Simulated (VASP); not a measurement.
# BIr (Pm-3m) in VASP: further runs

Runs on BIr. Level: PBEsol. Tasks: single point.

Everything below comes from runs of VASP 6.6.1. Logs are shortened: lines on timing, memory, paths and dates and some standing lists are left out, and cuts for length are marked.

### Step 1. The cell of the first run

Symmetry: Pm-3m, No. 221, cubic system. Conventional cell: a = 2.670 Å, b = 2.670 Å, c = 2.670 Å, α = 90.00°, β = 90.00°, γ = 90.00°. B (site symmetry m-3m) has 8 Ir at 2.31 Å and 6 B at 2.67 Å within 3.1 Å. Within 3.1 Å of Ir (site symmetry m-3m) lie 8 B at 2.31 Å and 6 Ir at 2.67 Å.

### Step 2. Single point, PBEsol

File INCAR:

```
PREC     = Accurate       # precision mode
ENCUT    = 560            # plane-wave cutoff, eV
EDIFF    = 1E-6           # SCF threshold, eV
ISMEAR   = -1             # smearing method
SIGMA    = 0.05           # smearing width, eV
LREAL    = F              # projectors in reciprocal space
LASPH    = T              # aspherical terms in the spheres
NELM     = 120            # most SCF steps
ALGO     = Normal         # electronic algorithm
ISIF     = 2              # what is computed and relaxed
LWAVE    = F              # write WAVECAR
LCHARG   = T              # write CHGCAR
GGA      = PS             # functional
LELF     = T              # ELF
LVHAR    = T            
NBANDS   = 17             # bands
GGA_COMPAT= F
```

File KPOINTS:

```
Automatic mesh
0
Gamma
  10 10 10
```

File POSCAR:

```
BIr
1.0
    2.6704971041      0.0000000000      0.0000000000
    0.0000000000      2.6704971041      0.0000000000
    0.0000000000      0.0000000000      2.6704971041
B Ir
1 1
Direct
    0.5000000000      0.5000000000      0.5000000000
    0.0000000000      0.0000000000      0.0000000000
```

Potentials or basis: VASP PAW PBE potentials, release 64 (B, Ir_sv_GW).

Command:

```console
$ cat potpaw_PBE.64/B/POTCAR potpaw_PBE.64/Ir_sv_GW/POTCAR > POTCAR
$ mpirun -np 1 vasp_std > vasp.out
```

OUTCAR:

```text
PREC = Accurate
   ENCUT = 560
   EDIFF = 1E-6
   ISMEAR = -1
   LREAL = F
   LASPH = T
   NELM = 120
   ISIF = 2
   GGA = PS

 ion  position               nearest neighbor table
   1  0.500  0.500  0.500-   2 2.31   2 2.31   2 2.31   2 2.31   2 2.31   2 2.31   2 2.31   2 2.31

   2  0.000  0.000  0.000-   1 2.31   1 2.31   1 2.31   1 2.31   1 2.31   1 2.31   1 2.31   1 2.31

  LATTYP: Found a simple cubic cell.
 ALAT       =     2.6704971041

  Lattice vectors:

 A1 = (   2.6704971041,   0.0000000000,   0.0000000000)
 A2 = (   0.0000000000,   2.6704971041,   0.0000000000)
 A3 = (   0.0000000000,   0.0000000000,   2.6704971041)

Analysis of symmetry for initial positions (statically):
=====================================================================
 Subroutine PRICEL returns:
 Original cell was already a primitive cell.

 Routine SETGRP: Setting up the symmetry group for a
 simple cubic supercell.

 Subroutine GETGRP returns: Found 48 space group operations
 (whereof 48 operations were pure point group operations)
 out of a pool of 48 trial point group operations.

The static configuration has the point symmetry O_h .

Analysis of symmetry for dynamics (positions and initial velocities):
=====================================================================
 Subroutine PRICEL returns:
 Original cell was already a primitive cell.

 Routine SETGRP: Setting up the symmetry group for a
 simple cubic supercell.

 Subroutine GETGRP returns: Found 48 space group operations
 (whereof 48 operations were pure point group operations)
 out of a pool of 48 trial point group operations.

The dynamic configuration has the point symmetry O_h .

 Subroutine INISYM returns: Found 48 space group operations
 (whereof 48 operations are pure point group operations),
 and found     1 'primitive' translations

----------------------------------------------------------------------------------------

                                     Primitive cell

  volume of cell :      19.0448

  direct lattice vectors                    reciprocal lattice vectors
     2.670497104  0.000000000  0.000000000     0.374462117  0.000000000  0.000000000
     0.000000000  2.670497104  0.000000000     0.000000000  0.374462117  0.000000000
     0.000000000  0.000000000  2.670497104     0.000000000  0.000000000  0.374462117

  length of vectors
     2.670497104  2.670497104  2.670497104     0.374462117  0.374462117  0.374462117

  position of ions in fractional coordinates (direct lattice)
     0.500000000  0.500000000  0.500000000
     0.000000000  0.000000000  0.000000000

  ion indices of the primitive-cell ions
   primitive index   ion index
                 1           1
                 2           2

----------------------------------------------------------------------------------------

 KPOINTS: Automatic mesh

Automatic generation of k-mesh.
 Grid dimensions read from file:
 generate k-points for:   10   10   10

 Generating k-lattice:

  Cartesian coordinates                     Fractional coordinates (reciprocal lattice)
     0.037446212  0.000000000  0.000000000     0.100000000  0.000000000  0.000000000
     0.000000000  0.037446212  0.000000000     0.000000000  0.100000000  0.000000000
     0.000000000  0.000000000  0.037446212     0.000000000  0.000000000  0.100000000

  Length of vectors
     0.037446212  0.037446212  0.037446212

  Shift w.r.t. Gamma in fractional coordinates (k-lattice)
     0.000000000  0.000000000  0.000000000

 Subroutine IBZKPT returns following result:
 ===========================================

 Found     56 irreducible k-points:

 Following reciprocal coordinates:
            Coordinates               Weight
  0.000000  0.000000  0.000000      1.000000
  0.100000  0.000000  0.000000      6.000000
  0.200000  0.000000  0.000000      6.000000
  0.300000  0.000000  0.000000      6.000000
  0.400000  0.000000  0.000000      6.000000
  0.500000  0.000000  0.000000      3.000000
[... 16 lines left out ...]
  0.200000  0.100000  0.100000     24.000000
  0.300000  0.100000  0.100000     24.000000
 [... further k-points ...]
   k-points           NKPTS =     56   k-points in BZ     NKDIM =     56   number of bands    NBANDS=     17
   number of dos      NEDOS =    301   number of ions     NIONS =      2
   total plane-waves  NPLWV =  13824
   dimension x,y,z NGX =    24 NGY =   24 NGZ =   24
   dimension x,y,z NGXF=    48 NGYF=   48 NGZF=   48
   ions per type =               1   1
   NGX,Y,Z   is equivalent  to a cutoff of  14.94, 14.94, 14.94 a.u.
   NGXF,Y,Z  is equivalent  to a cutoff of  29.88, 29.88, 29.88 a.u.
 SYSTEM =  unknown system
   PREC   = accura    normal or accurate (medium, high low for compatibility)
   ISTART =      0    job   : 0-new  1-cont  2-samecut
   ICHARG =      2    charge: 1-file 2-atom 10-const
   ISPIN  =      1    spin polarized calculation?
   LNONCOLLINEAR =      F non collinear calculations
   LSORBIT =      F    spin-orbit coupling
   LASPH  =      T    aspherical Exc in radial PAW
   ENCUT  =  560.0 eV  41.16 Ry    6.42 a.u.   5.15  5.15  5.15*2*pi/ulx,y,z
   NELM   =    120;   NELMIN=  2; NELMDL= -5     # of ELM steps
   EDIFF  = 0.1E-05   stopping-criterion for ELM
   LREAL  =      F    real-space projection
   EDIFFG = 0.1E-04   stopping-criterion for IOM
   NSW    =      0    number of steps for IOM
   IBRION =     -1    ionic relax: 0-MD 1-quasi-New 2-CG
   NFREE  =      0    steps in history (QN), initial steepest desc. (CG)
   ISIF   =      2    stress and relaxation
   ISYM   =      2    0-nonsym 1-usesym 2-fastsym
   POTIM  = 0.5000    time-step for ionic-motion
   TEBEG  =    0.0;   TEEND  =   0.0 temperature during run
   PSTRESS=    0.0 pullay stress
   NELECT =      20.0000    total number of electrons
   NUPDOWN=      -1.0000    fix difference up-down
   EMIN   =  10.00;   EMAX   =-10.00  energy-range for DOS
   EFERMI =   0.00;   METHOD = LEGACY
   ISMEAR =    -1;   SIGMA  =   0.05  broadening in eV -4-tet -1-fermi 0-gaus
   EFERMI_NEDOS =   21; number of points for ismear=-14 and -15
   IALGO  =     38    algorithm
   IMIX   =      4    mixing-type and parameters
     AMIX     =   0.40;   BMIX     =  1.00
     AMIX_MAG =   1.60;   BMIX_MAG =  1.00
  volume/ion in A,a.u.               =       9.52        64.26
  Fermi-wavevector in a.u.,A,eV,Ry     =   1.664023  3.144548 37.674169  2.768973
  Thomas-Fermi vector in A             =   2.750639
   LORBIT       =      0    0 simple, 1 ext, 2 COOP (PROOUT), +10 PAW based schemes
   GGA     = PS    functional components
   LHFCALC =     F    Hartree Fock is set to
   AEXX    =    0.0000 exact exchange contribution
   IVDW    =     0    specifies the selected vdW correction
   LEPSILON=     F    determine dielectric tensor
   LRPA    =     F    only Hartree local field effects (RPA)
 non-spin polarized calculation
  energy-cutoff  :      560.00
  volume of cell :       19.04
 maximum number of plane-waves:       588
 NGX is ok and might be reduce to    24
   NGX = 11   NGY = 11   NGZ = 11

 number of electron      20.0000001 magnetization

 Free energy of the ion-electron system (eV)
  ---------------------------------------------------
  ext. energy  EPLUGINS =         0.00000000
  ---------------------------------------------------
  free energy    TOTEN  =       -17.20251496 eV

  energy without entropy =      -17.19926064  energy(sigma->0) =      -17.20088780

 E-fermi :  13.5151     XC(G=0): -14.5149

 val. band max:       13.5123637305   @ k =   0.3000   0.0000   0.0000
 cond. band min:      13.6467886952   @ k =   0.2000   0.0000   0.0000
 fundamental gap:      0.1344249647
 Fermi energy:        13.5151048770

 k-point     1 :       0.0000    0.0000    0.0000
  band No.  band energies     occupation
      1     -80.1718      2.00000
      2     -36.7886      2.00000
      3     -36.7886      2.00000
      4     -36.7886      2.00000
      5      -1.6326      2.00000
      6       5.8745      2.00000
[... 9 lines left out ...]
     16      29.6001      0.00000
     17      35.4878      0.00000

 k-point     2 :       0.1000    0.0000    0.0000
  band No.  band energies     occupation
      1     -80.1686      2.00000
      2     -36.8402      2.00000
      3     -36.7838      2.00000
      4     -36.7838      2.00000
      5      -1.3822      2.00000
      6       5.9509      2.00000
[... 9 lines left out ...]
     16      30.1496      0.00000
     17      35.4143      0.00000

 k-point     3 :       0.2000    0.0000    0.0000
  band No.  band energies     occupation
      1     -80.1613      2.00000
      2     -36.9750      2.00000
      3     -36.7717      2.00000
      4     -36.7717      2.00000
      5      -0.6727      2.00000
      6       6.1585      2.00000
[... 9 lines left out ...]
     16      31.3983      0.00000
     17      33.3744      0.00000

 k-point     4 :       0.3000    0.0000    0.0000
  band No.  band energies     occupation
      1     -80.1523      2.00000
      2     -37.1391      2.00000
      3     -36.7566      2.00000
      4     -36.7566      2.00000
      5       0.3910      2.00000
      6       5.8899      2.00000
[... 9 lines left out ...]
     16      30.8469      0.00000
     17      30.8710      0.00000

 k-point     5 :       0.4000    0.0000    0.0000
  band No.  band energies     occupation
      1     -80.1456      2.00000
      2     -37.2704      2.00000
      3     -36.7447      2.00000
      4     -36.7447      2.00000
      5       1.6588      2.00000
      6       4.9064      2.00000
[... 9 lines left out ...]
     16      28.5533      0.00000
     17      28.7987      0.00000

 k-point     6 :       0.5000    0.0000    0.0000
  band No.  band energies     occupation
      1     -80.1432      2.00000
      2     -37.3200      2.00000
      3     -36.7404      2.00000
      4     -36.7404      2.00000
      5       2.5854      2.00000
      6       4.0205      2.00000
[... 9 lines left out ...]
     16      27.1423      0.00000
     17      27.9238      0.00000

 k-point     7 :       0.1000    0.1000    0.0000
  band No.  band energies     occupation
      1     -80.1658      2.00000
      2     -36.8374      2.00000
      3     -36.8338      2.00000
      4     -36.7791      2.00000
      5      -1.1347      2.00000
      6       6.0451      2.00000
[... 9 lines left out ...]
     16      29.7447      0.00000
     17      34.9977      0.00000

 k-point     8 :       0.2000    0.1000    0.0000
  band No.  band energies     occupation
      1     -80.1586      2.00000
      2     -36.9699      2.00000
      3     -36.8231      2.00000
      4     -36.7673      2.00000
      5      -0.4348      2.00000
      6       6.2075      2.00000
[... 9 lines left out ...]
     16      30.9940      0.00000
     17      32.8072      0.00000
[... 203 lines left out ...]
      1     -80.1198      2.00000
      2     -37.2140      2.00000
      3     -37.2099      2.00000
      4     -36.7035      2.00000
      5       2.5213      2.00000
      6       5.7240      2.00000
[... 9 lines left out ...]
     16      28.9153      0.00000
     17      32.0616      0.00000

 k-point    20 :       0.5000    0.4000    0.0000
  band No.  band energies     occupation
      1     -80.1169      2.00000
      2     -37.2596      2.00000
      3     -37.2055      2.00000
      4     -36.6990      2.00000
      5       2.4508      2.00000
      6       6.1021      2.00000
[... 9 lines left out ...]
     16      28.9890      0.00000
     17      32.1485      0.00000

 k-point    21 :       0.5000    0.5000    0.0000
  band No.  band energies     occupation
      1     -80.1146      2.00000
      2     -37.2537      2.00000
      3     -37.2537      2.00000
      4     -36.6948      2.00000
      5       2.3022      2.00000
      6       6.7284      2.00000
[... 9 lines left out ...]
     16      27.7766      0.00000
     17      32.8663      0.00000

 k-point    22 :       0.1000    0.1000    0.1000
  band No.  band energies     occupation
      1     -80.1634      2.00000
      2     -36.8347      2.00000
      3     -36.8293      2.00000
      4     -36.8293      2.00000
      5      -0.8907      2.00000
      6       6.1958      2.00000
[... 9 lines left out ...]
     16      28.9183      0.00000
     17      34.3210      0.00000

 k-point    23 :       0.2000    0.1000    0.1000
  band No.  band energies     occupation
      1     -80.1557      2.00000
      2     -36.9649      2.00000
      3     -36.8201      2.00000
      4     -36.8164      2.00000
      5      -0.2025      2.00000
      6       6.4018      2.00000
[... 9 lines left out ...]
     16      30.6699      0.00000
     17      32.7350      0.00000

 k-point    24 :       0.3000    0.1000    0.1000
  band No.  band energies     occupation
      1     -80.1473      2.00000
      2     -37.1283      2.00000
      3     -36.8052      2.00000
      4     -36.8011      2.00000
      5       0.8233      2.00000
      6       5.9881      2.00000
[... 9 lines left out ...]
     16      30.2651      0.00000
     17      30.8987      0.00000

 [... further k-points ...]
[... 5 lines left out ...]
  --------------------------------------------------------------------------------------
  -------------------------------------------------------------------------------------
  Total        2.2429450      2.2429450      2.2429450     -0.0000000     -0.0000000     -0.0000000
  in kB      188.6917357    188.6917357    188.6917357     -0.0000000     -0.0000000     -0.0000000
  external PRESSURE =     188.6917357 kB  Pullay stress =       0.0000000 kB

 VOLUME and BASIS-vectors are now :
 -----------------------------------------------------------------------------
  energy-cutoff  :      560.00
  volume of cell :       19.04
      direct lattice vectors                 reciprocal lattice vectors
     2.670497104  0.000000000  0.000000000     0.374462117  0.000000000  0.000000000
     0.000000000  2.670497104  0.000000000     0.000000000  0.374462117  0.000000000
     0.000000000  0.000000000  2.670497104     0.000000000  0.000000000  0.374462117

 POSITION                                       TOTAL-FORCE (eV/Angst)
 -----------------------------------------------------------------------------------
      1.33525      1.33525      1.33525         0.000000      0.000000      0.000000
      0.00000      0.00000      0.00000         0.000000      0.000000      0.000000
 -----------------------------------------------------------------------------------
    total drift:                               -0.000000      0.000000      0.000000

  FREE ENERGIE OF THE ION-ELECTRON SYSTEM (eV)
  ---------------------------------------------------
  free  energy   TOTEN  =       -17.2025149598 eV

  energy  without entropy=      -17.1992606403  energy(sigma->0) =      -17.20088780
```

It took 13 s on 1 thread of AMD EPYC 7R13 (Zen 3), shared host; peak memory 0.13 GiB.

What came out:

| Quantity | Value |
| --- | --- |
| Free energy | -17.2025 eV |
| Pressure | 18.9 GPa |
| Band gap on the k mesh | zero (bands 10 and 11 overlap by 1.05 eV) |

Caveat: the cell stands under pressure; the PAW data sets were made with another functional, which shifts forces and pressure a little; spin-orbit coupling is left out, which moves the levels of the heavy elements.

### Step 3. Single point, PBEsol

This run uses another cell than the first one, of 9.94 Å³/atom.

Changes to INCAR since step 2:

```diff
@@ -11,6 +11,4 @@
 LWAVE    = F              # write WAVECAR
-LCHARG   = T              # write CHGCAR
+LCHARG   = F              # write CHGCAR
 GGA      = PS             # functional
-LELF     = T              # ELF
-LVHAR    = T            
 NBANDS   = 17             # bands
```

File KPOINTS:

```
regular mesh
0
Gamma
  10 10 10
```

File POSCAR:

```
BIr
1.0
    2.7092443625      0.0000000000      0.0000000000
    0.0000000000      2.7092443625      0.0000000000
    0.0000000000      0.0000000000      2.7092443625
B Ir
1 1
Direct
    0.5000000000      0.5000000000      0.5000000000
    0.0000000000      0.0000000000      0.0000000000
```

Potentials or basis: VASP PAW PBE potentials, release 64 (B, Ir_sv_GW).

Command:

```console
$ cat potpaw_PBE.64/B/POTCAR potpaw_PBE.64/Ir_sv_GW/POTCAR > POTCAR
$ mpirun -np 1 vasp_std > vasp.out
```

It took 26 s on 1 thread of AMD EPYC 7R43 (Zen 3), shared host; peak memory 0.12 GiB.

Results (log left out):

```yaml
Free_energy: -17.2587 eV
Pressure: 0.9 GPa
Band_gap_on_the_k_mesh: zero (bands 10 and 11 overlap by 0.98 eV)
```

Levels at points of the mesh, in eV from the Fermi level:
```
           k point  band 6  band 7  band 8  band 9  band 10  band 11  band 12  band 13  band 14  band 15
(0.00, 0.00, 0.00)   -7.18   -7.18   -1.20   -1.20    -1.20     1.51     1.51     1.51    10.59    15.81
(0.50, 0.00, 0.00)   -9.23   -6.34   -4.79   -4.79    -0.88     1.15     7.37     7.37     9.40    12.20
(0.50, 0.50, 0.00)   -6.42   -4.69   -4.69   -3.24    -3.24     0.78     3.67     4.22     5.85    14.01
(0.50, 0.50, 0.50)   -9.03   -9.03   -3.00    0.94     0.94     5.26     5.26     5.26     7.03     7.03
```

Caveat: the PAW data sets were made with another functional, which shifts forces and pressure a little; spin-orbit coupling is left out, which moves the levels of the heavy elements.

The gap in the log of VASP goes by the Fermi energy; the results here count the filled bands.